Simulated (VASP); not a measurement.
Input:

```
MgB2
1.0
    1.57590    -2.72954     0.00000
    1.57590     2.72954     0.00000
    0.00000     0.00000     3.59040
Mg B
1 2
Direct
  0.02891   0.04723   0.00000
  0.33333   0.66667   0.50000
  0.66667   0.33333   0.50000
```

All values below come from PBE GGA, VASP's PBE PAW potentials (set 64) (plane waves; VASP 6.6.1). Numerical set-up: 520 eV cut-off, 8×8×7 Γ-centred mesh, first-order Methfessel-Paxton smearing of 0.10 eV, potentials Mg B.

Problem. The ions are relaxed. Give the cell that the relaxation ends in.

Solution. 
```
MgB2
1.0
    1.57590    -2.72954     0.00000
    1.57590     2.72954     0.00000
    0.00000     0.00000     3.59040
Mg B
1 2
Cartesian
  0.03869   0.01612   0.00000
  1.61643   0.92739   1.79520
  1.61669  -0.89351   1.79520
```
Space group P6/mmm (191), at a tolerance of 0.03 Å.

Problem. How much energy does the relaxation gain?

Solution. The energy (σ→0) changes by -10.7 meV/atom, in 6 ionic steps.

```tsv
step	E(σ→0) (eV)	max force (eV/Å)	pressure (GPa)	volume (Å³)
1	-15.2206	0.496	-8.94	30.89
2	-15.2360	0.358	-9.14	30.89
3	-15.2527	0.046	-9.37	30.89
4	-15.2527	0.046	-9.38	30.89
5	-15.2528	0.014	-9.38	30.89
6	-15.2529	0.008	-9.38	30.89
```

The compound is MgB2 in the AlB2 type structure. In the starting cell atoms are displaced from their ideal sites. This run relaxes the ions in a fixed cell. Symmetry was kept, so distortions that lower it aren't found.
